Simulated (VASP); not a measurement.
# TiAs (CsCl type) (Pm-3m) in VASP: a series of runs

TiAs (CsCl type) is run at these levels: PBE; tasks: single point.

Program: VASP 6.6.1. These are calculated values, not measurements. Logs are shortened: lines on timing, memory, paths and dates and some standing lists are left out, and cuts for length are marked.

**1. The cell of the first run**

It takes space group Pm-3m (No. 221, cubic). Conventional cell: a = 3.130 Å, b = 3.130 Å, c = 3.130 Å, α = 90.00°, β = 90.00°, γ = 90.00°. Ti (site symmetry m-3m) has 8 As at 2.71 Å and 6 Ti at 3.13 Å within 3.6 Å. Within 3.6 Å of As (site symmetry m-3m) lie 8 Ti at 2.71 Å and 6 As at 3.13 Å.

**2. Single point, PBE (15.34 Å³/atom)**

File INCAR:

```
SYSTEM = TiAs
ALGO     = Normal         ! electronic algorithm
EDIFF    = 1E-6           ! SCF threshold, eV
ENCUT    = 500            ! plane-wave cutoff, eV
GGA      = PE             ! functional
GGA_COMPAT= .FALSE.      
ISIF     = 2              ! what is computed and relaxed
ISMEAR   = -1             ! smearing method
LASPH    = .TRUE.         ! aspherical terms in the spheres
LCHARG   = .TRUE.         ! write CHGCAR
LELF     = .TRUE.         ! ELF
LREAL    = .FALSE.        ! projectors in reciprocal space
LVHAR    = .TRUE.       
LWAVE    = .FALSE.        ! write WAVECAR
NBANDS   = 16             ! bands
NELM     = 120            ! most SCF steps
PREC     = Accurate       ! precision mode
SIGMA    = 0.03           ! smearing width, eV
```

File KPOINTS:

```
k-points
0
G
  12 12 12
  0 0 0
```

File POSCAR:

```
TiAs
1.0
    3.1304521758      0.0000000000      0.0000000000
    0.0000000000      3.1304521758      0.0000000000
    0.0000000000      0.0000000000      3.1304521758
Ti As
1 1
Direct
    0.0000000000      0.0000000000      0.0000000000
    0.5000000000      0.5000000000      0.5000000000
```

Potentials or basis: VASP PAW PBE potentials, release 64 (Ti_sv, As).

Run with:

```bash
$ cat potpaw_PBE.64/Ti_sv/POTCAR potpaw_PBE.64/As/POTCAR > POTCAR
$ mpirun -np 1 vasp_std > vasp.out
```

OUTCAR:

```text
SYSTEM = TiAs
   EDIFF = 1E-6
   ENCUT = 500
   GGA = PE
   ISIF = 2
   ISMEAR = -1
   LASPH = .TRUE.
   LREAL = .FALSE.
   NELM = 120
   PREC = Accurate

 ion  position               nearest neighbor table
   1  0.000  0.000  0.000-   2 2.71   2 2.71   2 2.71   2 2.71   2 2.71   2 2.71   2 2.71   2 2.71

   2  0.500  0.500  0.500-   1 2.71   1 2.71   1 2.71   1 2.71   1 2.71   1 2.71   1 2.71   1 2.71

  LATTYP: Found a simple cubic cell.
 ALAT       =     3.1304521758

  Lattice vectors:

 A1 = (   3.1304521758,   0.0000000000,   0.0000000000)
 A2 = (   0.0000000000,   3.1304521758,   0.0000000000)
 A3 = (   0.0000000000,   0.0000000000,   3.1304521758)

Analysis of symmetry for initial positions (statically):
=====================================================================
 Subroutine PRICEL returns:
 Original cell was already a primitive cell.

 Routine SETGRP: Setting up the symmetry group for a
 simple cubic supercell.

 Subroutine GETGRP returns: Found 48 space group operations
 (whereof 48 operations were pure point group operations)
 out of a pool of 48 trial point group operations.

The static configuration has the point symmetry O_h .

Analysis of symmetry for dynamics (positions and initial velocities):
=====================================================================
 Subroutine PRICEL returns:
 Original cell was already a primitive cell.

 Routine SETGRP: Setting up the symmetry group for a
 simple cubic supercell.

 Subroutine GETGRP returns: Found 48 space group operations
 (whereof 48 operations were pure point group operations)
 out of a pool of 48 trial point group operations.

The dynamic configuration has the point symmetry O_h .

 Subroutine INISYM returns: Found 48 space group operations
 (whereof 48 operations are pure point group operations),
 and found     1 'primitive' translations

----------------------------------------------------------------------------------------

                                     Primitive cell

  volume of cell :      30.6776

  direct lattice vectors                    reciprocal lattice vectors
     3.130452176  0.000000000  0.000000000     0.319442670  0.000000000  0.000000000
     0.000000000  3.130452176  0.000000000     0.000000000  0.319442670  0.000000000
     0.000000000  0.000000000  3.130452176     0.000000000  0.000000000  0.319442670

  length of vectors
     3.130452176  3.130452176  3.130452176     0.319442670  0.319442670  0.319442670

  position of ions in fractional coordinates (direct lattice)
     0.000000000  0.000000000  0.000000000
     0.500000000  0.500000000  0.500000000

  ion indices of the primitive-cell ions
   primitive index   ion index
                 1           1
                 2           2

----------------------------------------------------------------------------------------

 KPOINTS: k-points

Automatic generation of k-mesh.
 Grid dimensions read from file:
 generate k-points for:   12   12   12

 Generating k-lattice:

  Cartesian coordinates                     Fractional coordinates (reciprocal lattice)
     0.026620222  0.000000000  0.000000000     0.083333333  0.000000000  0.000000000
     0.000000000  0.026620222  0.000000000     0.000000000  0.083333333  0.000000000
     0.000000000  0.000000000  0.026620222     0.000000000  0.000000000  0.083333333

  Length of vectors
     0.026620222  0.026620222  0.026620222

  Shift w.r.t. Gamma in fractional coordinates (k-lattice)
     0.000000000  0.000000000  0.000000000

 Subroutine IBZKPT returns following result:
 ===========================================

 Found     84 irreducible k-points:

 Following reciprocal coordinates:
            Coordinates               Weight
  0.000000  0.000000  0.000000      1.000000
  0.083333  0.000000  0.000000      6.000000
  0.166667  0.000000  0.000000      6.000000
  0.250000  0.000000  0.000000      6.000000
  0.333333  0.000000  0.000000      6.000000
  0.416667  0.000000  0.000000      6.000000
[... 16 lines left out ...]
  0.333333  0.333333  0.000000     12.000000
  0.416667  0.333333  0.000000     24.000000
 [... further k-points ...]
   k-points           NKPTS =     84   k-points in BZ     NKDIM =     84   number of bands    NBANDS=     16
   number of dos      NEDOS =    301   number of ions     NIONS =      2
   total plane-waves  NPLWV =  13824
   dimension x,y,z NGX =    24 NGY =   24 NGZ =   24
   dimension x,y,z NGXF=    48 NGYF=   48 NGZF=   48
   ions per type =               1   1
   NGX,Y,Z   is equivalent  to a cutoff of  12.75, 12.75, 12.75 a.u.
   NGXF,Y,Z  is equivalent  to a cutoff of  25.49, 25.49, 25.49 a.u.
 SYSTEM =  TiAs
   PREC   = accura    normal or accurate (medium, high low for compatibility)
   ISTART =      0    job   : 0-new  1-cont  2-samecut
   ICHARG =      2    charge: 1-file 2-atom 10-const
   ISPIN  =      1    spin polarized calculation?
   LNONCOLLINEAR =      F non collinear calculations
   LSORBIT =      F    spin-orbit coupling
   LASPH  =      T    aspherical Exc in radial PAW
   ENCUT  =  500.0 eV  36.75 Ry    6.06 a.u.   5.71  5.71  5.71*2*pi/ulx,y,z
   NELM   =    120;   NELMIN=  2; NELMDL= -5     # of ELM steps
   EDIFF  = 0.1E-05   stopping-criterion for ELM
   LREAL  =      F    real-space projection
[... 7 lines left out ...]
   TEBEG  =    0.0;   TEEND  =   0.0 temperature during run
   PSTRESS=    0.0 pullay stress
   NELECT =      17.0000    total number of electrons
   NUPDOWN=      -1.0000    fix difference up-down
   EMIN   =  10.00;   EMAX   =-10.00  energy-range for DOS
   EFERMI =   0.00;   METHOD = LEGACY
   ISMEAR =    -1;   SIGMA  =   0.03  broadening in eV -4-tet -1-fermi 0-gaus
   EFERMI_NEDOS =   21; number of points for ismear=-14 and -15
   IALGO  =     38    algorithm
   IMIX   =      4    mixing-type and parameters
     AMIX     =   0.40;   BMIX     =  1.00
     AMIX_MAG =   1.60;   BMIX_MAG =  1.00
  volume/ion in A,a.u.               =      15.34       103.51
  Fermi-wavevector in a.u.,A,eV,Ry     =   1.344675  2.541068 24.601394  1.808151
  Thomas-Fermi vector in A             =   2.472650
   LORBIT       =      0    0 simple, 1 ext, 2 COOP (PROOUT), +10 PAW based schemes
   GGA     = PE    functional components
   LHFCALC =     F    Hartree Fock is set to
   AEXX    =    0.0000 exact exchange contribution
   IVDW    =     0    specifies the selected vdW correction
   LEPSILON=     F    determine dielectric tensor
   LRPA    =     F    only Hartree local field effects (RPA)
 non-spin polarized calculation
  energy-cutoff  :      500.00
  volume of cell :       30.68
 maximum number of plane-waves:       804
 NGX is ok and might be reduce to    24
   NGX = 11   NGY = 11   NGZ = 11

 number of electron      16.9999993 magnetization

 Free energy of the ion-electron system (eV)
  ---------------------------------------------------
  ext. energy  EPLUGINS =         0.00000000
  ---------------------------------------------------
  free energy    TOTEN  =       -13.60608900 eV

  energy without entropy =      -13.59791283  energy(sigma->0) =      -13.60200092

 E-fermi :   9.2236     XC(G=0): -11.8983

 val. band max:        9.2191132682   @ k =   0.4167   0.3333   0.0833
 cond. band min:       9.2248790451   @ k =   0.3333   0.3333   0.0000
 fundamental gap:      0.0057657768
 Fermi energy:         9.2235900435

 k-point     1 :       0.0000    0.0000    0.0000
  band No.  band energies     occupation
      1     -47.5145      2.00000
      2     -23.7171      2.00000
      3     -23.7171      2.00000
      4     -23.7171      2.00000
      5      -4.4365      2.00000
      6       7.8296      2.00000
[... 8 lines left out ...]
     15      18.7161      0.00000
     16      18.7161      0.00000

 k-point     2 :       0.0833    0.0000    0.0000
  band No.  band energies     occupation
      1     -47.5133      2.00000
      2     -23.7315      2.00000
      3     -23.7157      2.00000
      4     -23.7157      2.00000
      5      -4.3385      2.00000
      6       7.4579      2.00000
[... 8 lines left out ...]
     15      18.5560      0.00000
     16      19.0775      0.00000

 k-point     3 :       0.1667    0.0000    0.0000
  band No.  band energies     occupation
      1     -47.5099      2.00000
      2     -23.7707      2.00000
      3     -23.7119      2.00000
      4     -23.7119      2.00000
      5      -4.0519      2.00000
      6       6.3886      2.00000
[... 8 lines left out ...]
     15      18.1174      0.00000
     16      20.3276      0.00000

 k-point     4 :       0.2500    0.0000    0.0000
  band No.  band energies     occupation
      1     -47.5053      2.00000
      2     -23.8238      2.00000
      3     -23.7066      2.00000
      4     -23.7066      2.00000
      5      -3.6025      2.00000
      6       5.0120      2.00000
[... 8 lines left out ...]
     15      17.5163      0.00000
     16      22.1898      0.00000

 k-point     5 :       0.3333    0.0000    0.0000
  band No.  band energies     occupation
      1     -47.5006      2.00000
      2     -23.8763      2.00000
      3     -23.7013      2.00000
      4     -23.7013      2.00000
      5      -3.0481      2.00000
      6       3.6881      2.00000
[... 8 lines left out ...]
     15      17.0983      0.00000
     16      20.9688      0.00000

 k-point     6 :       0.4167    0.0000    0.0000
  band No.  band energies     occupation
      1     -47.4972      2.00000
      2     -23.9145      2.00000
      3     -23.6974      2.00000
      4     -23.6974      2.00000
      5      -2.5206      2.00000
      6       2.6705      2.00000
[... 8 lines left out ...]
     15      17.0669      0.00000
     16      19.7559      0.00000

 k-point     7 :       0.5000    0.0000    0.0000
  band No.  band energies     occupation
      1     -47.4960      2.00000
      2     -23.9285      2.00000
      3     -23.6960      2.00000
      4     -23.6960      2.00000
      5      -2.2807      2.00000
      6       2.2635      2.00000
[... 8 lines left out ...]
     15      17.0253      0.00000
     16      19.2435      0.00000

 k-point     8 :       0.0833    0.0833    0.0000
  band No.  band energies     occupation
      1     -47.5121      2.00000
      2     -23.7312      2.00000
      3     -23.7289      2.00000
      4     -23.7143      2.00000
      5      -4.2420      2.00000
      6       7.4041      2.00000
[... 8 lines left out ...]
     15      18.7082      0.00000
     16      19.1367      0.00000

 k-point     9 :       0.1667    0.0833    0.0000
  band No.  band energies     occupation
      1     -47.5087      2.00000
      2     -23.7691      2.00000
      3     -23.7259      2.00000
      4     -23.7105      2.00000
      5      -3.9601      2.00000
      6       6.4444      2.00000
[... 8 lines left out ...]
     15      18.4756      0.00000
     16      20.2909      0.00000
[... 172 lines left out ...]
 k-point    19 :       0.2500    0.2500    0.0000
  band No.  band energies     occupation
      1     -47.4961      2.00000
      2     -23.8137      2.00000
      3     -23.8048      2.00000
      4     -23.6971      2.00000
      5      -2.8971      2.00000
      6       5.3448      2.00000
[... 8 lines left out ...]
     15      18.8589      0.00000
     16      22.2520      0.00000

 k-point    20 :       0.3333    0.2500    0.0000
  band No.  band energies     occupation
      1     -47.4915      2.00000
      2     -23.8602      2.00000
      3     -23.8018      2.00000
      4     -23.6924      2.00000
      5      -2.4448      2.00000
      6       4.3769      2.00000
[... 8 lines left out ...]
     15      18.3287      0.00000
     16      21.7677      0.00000

 k-point    21 :       0.4167    0.2500    0.0000
  band No.  band energies     occupation
      1     -47.4882      2.00000
      2     -23.8969      2.00000
      3     -23.7967      2.00000
      4     -23.6889      2.00000
      5      -2.0352      2.00000
      6       3.5370      2.00000
[... 8 lines left out ...]
     15      18.0545      0.00000
     16      21.3757      0.00000

 k-point    22 :       0.5000    0.2500    0.0000
  band No.  band energies     occupation
      1     -47.4869      2.00000
      2     -23.9103      2.00000
      3     -23.7948      2.00000
      4     -23.6876      2.00000
      5      -1.8588      2.00000
      6       3.2108      2.00000
[... 8 lines left out ...]
     15      17.9412      0.00000
     16      21.2347      0.00000

 k-point    23 :       0.3333    0.3333    0.0000
  band No.  band energies     occupation
      1     -47.4870      2.00000
      2     -23.8551      2.00000
      3     -23.8485      2.00000
      4     -23.6879      2.00000
      5      -2.0690      2.00000
      6       4.5919      2.00000
[... 8 lines left out ...]
     15      18.6025      0.00000
     16      22.1804      0.00000

 k-point    24 :       0.4167    0.3333    0.0000
  band No.  band energies     occupation
      1     -47.4836      2.00000
      2     -23.8881      2.00000
      3     -23.8457      2.00000
      4     -23.6846      2.00000
      5      -1.7402      2.00000
      6       4.0955      2.00000
[... 8 lines left out ...]
     15      18.8098      0.00000
     16      21.9576      0.00000

 [... further k-points ...]

------------------------ aborting loop because EDIFF is reached ----------------------------------------

  FORCE on cell =-STRESS in cart. coord.  units (eV):
  Direction    XX          YY          ZZ          XY          YZ          ZX
  --------------------------------------------------------------------------------------
  -------------------------------------------------------------------------------------
  Total        1.6641981      1.6641981      1.6641981      0.0000000     -0.0000000     -0.0000000
  in kB       86.9149274     86.9149274     86.9149274      0.0000000     -0.0000000     -0.0000000
  external PRESSURE =      86.9149274 kB  Pullay stress =       0.0000000 kB

 VOLUME and BASIS-vectors are now :
 -----------------------------------------------------------------------------
  energy-cutoff  :      500.00
  volume of cell :       30.68
      direct lattice vectors                 reciprocal lattice vectors
     3.130452176  0.000000000  0.000000000     0.319442670  0.000000000  0.000000000
     0.000000000  3.130452176  0.000000000     0.000000000  0.319442670  0.000000000
     0.000000000  0.000000000  3.130452176     0.000000000  0.000000000  0.319442670

 POSITION                                       TOTAL-FORCE (eV/Angst)
 -----------------------------------------------------------------------------------
      0.00000      0.00000      0.00000         0.000000      0.000000      0.000000
      1.56523      1.56523      1.56523         0.000000      0.000000      0.000000
 -----------------------------------------------------------------------------------
    total drift:                                0.000000      0.000000      0.000000

  FREE ENERGIE OF THE ION-ELECTRON SYSTEM (eV)
  ---------------------------------------------------
  free  energy   TOTEN  =       -13.6060890006 eV

  energy  without entropy=      -13.5979128317  energy(sigma->0) =      -13.60200092
```

It took 23 s on 1 thread of Intel Xeon 8481C, shared host; peak memory 0.17 GiB.

Results:

```
Free energy            : -13.6061 eV
Pressure               : 8.7 GPa
Band gap on the k mesh : zero (an odd number of electrons rules out a gap without spin polarisation)
```

Caveat: the cell stands under pressure; an odd number of electrons without spin polarisation forces a metal; a magnetic or distorted state may lie lower.

**3. Single point, PBE (16.80 Å³/atom)**

This run uses another cell than the first one, of 16.80 Å³/atom.

File INCAR:

```
SYSTEM = TiAs
ALGO = Normal ; EDIFF = 1E-6
ENCUT = 500 ; GGA = PE
GGA_COMPAT = .FALSE. ; ISIF = 2
ISMEAR = -1 ; LASPH = .TRUE.
LCHARG = .FALSE. ; LREAL = .FALSE.
LWAVE = .FALSE. ; NBANDS = 16
NELM = 120 ; PREC = Accurate
SIGMA = 0.03
```

KPOINTS is that of step 2.

File POSCAR:

```
TiAs
1.0
    3.2267591360      0.0000000000      0.0000000000
    0.0000000000      3.2267591360      0.0000000000
    0.0000000000      0.0000000000      3.2267591360
Ti As
1 1
Direct
    0.0000000000      0.0000000000      0.0000000000
    0.5000000000      0.5000000000      0.5000000000
```

Potentials or basis: VASP PAW PBE potentials, release 64 (Ti_sv, As).

Run with:

```bash
$ cat potpaw_PBE.64/Ti_sv/POTCAR potpaw_PBE.64/As/POTCAR > POTCAR
$ mpirun -np 1 vasp_std > vasp.out
```

Run time: 19 s. Hardware: 1 thread of Intel Xeon (Emerald Rapids), shared host; peak memory 0.17 GiB.

The run converged. Its results:

```
Free energy            : -13.6489 eV
Pressure               : -3.2 GPa
Band gap on the k mesh : zero (an odd number of electrons rules out a gap without spin polarisation)
```

Levels at points of the mesh, in eV from the Fermi level:
```
           k point  band 6  band 7  band 8  band 9  band 10  band 11
(0.00, 0.00, 0.00)   -1.18   -1.18    0.73    0.73     0.73     1.77
(0.50, 0.00, 0.00)   -6.48   -0.94   -0.94   -0.45     1.92     2.59
(0.50, 0.50, 0.00)   -4.21   -4.21   -1.22    0.80     0.80     2.01
(0.50, 0.50, 0.50)   -4.60   -4.60   -4.60    2.66     2.66     3.13
```

Caveat: the cell stands under tension; an odd number of electrons without spin polarisation forces a metal; a magnetic or distorted state may lie lower.

The gap in the log of VASP goes by the Fermi energy; the results here count the filled bands.